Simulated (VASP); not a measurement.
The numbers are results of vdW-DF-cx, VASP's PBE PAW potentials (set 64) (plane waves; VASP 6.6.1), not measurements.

Input for VASP

POSCAR:
```
TiS2
1
    1.6981558893    -2.9412926404     0.0000000000
    1.6981558893     2.9412926404     0.0000000000
    0.0000000000     0.0000000000     5.6397165943
Ti S
1 2
Direct
  0.0000000000   0.0000000000   0.0000000000
  0.3333330000   0.6666670000   0.2561188102
  0.6666670000   0.3333330000   0.7438811898
```

**INCAR**
```
AGGAC = 0.0
ALGO = Normal
EDIFF = 1E-7
EDIFFG = -0.01
ENCUT = 520
GGA = CX
IBRION = 2
ISIF = 4
ISMEAR = 1
LASPH = .True.
LCHARG = .False.
LMAXMIX = 4
LREAL = .False.
LUSE_VDW = .True.
LWAVE = .False.
NELM = 100
NSW = 30
PREC = Accurate
SIGMA = 0.1
SYSTEM = TiS2
```

**KPOINTS**
```
Automatic mesh
0
Gamma
  10 10 6
```

POTCAR, in this order: Ti_sv S (PBE.64 set). Program: vasp_std.

Q: What does the run give for the energy per atom (σ→0), band gap (on the k-mesh)?

A: 
```yaml
energy per atom (σ→0): -4.876 eV/atom
band gap (on the k-mesh): none (metal, semimetal or under 0.01 eV)
```

File OSZICAR:
```
...
DAV:   4    -0.146272520773E+02    0.19325E-02   -0.82067E-03  2792   0.639E-01    0.127E-01
DAV:   5    -0.146272222868E+02    0.29790E-04   -0.51622E-04  2664   0.193E-01    0.428E-02
DAV:   6    -0.146272179065E+02    0.43804E-05   -0.92828E-05  2984   0.842E-02    0.173E-02
DAV:   7    -0.146272184690E+02   -0.56249E-06   -0.20092E-05  2664   0.395E-02    0.563E-03
DAV:   8    -0.146272186399E+02   -0.17099E-06   -0.30012E-06  2616   0.152E-02    0.407E-03
DAV:   9    -0.146272187453E+02   -0.10535E-06   -0.25675E-07  2648   0.502E-03    0.719E-04
DAV:  10    -0.146272187494E+02   -0.41432E-08   -0.27439E-08  1280   0.142E-03
   5 F= -.14627219E+02 E0= -.14627116E+02  d E =-.293663E-02
```

The compound is TiS2 in the 1T layered structure. This cell is one point of a volume scan, at 1.03 of the reference volume. Symmetry was kept, so distortions that lower it aren't found.
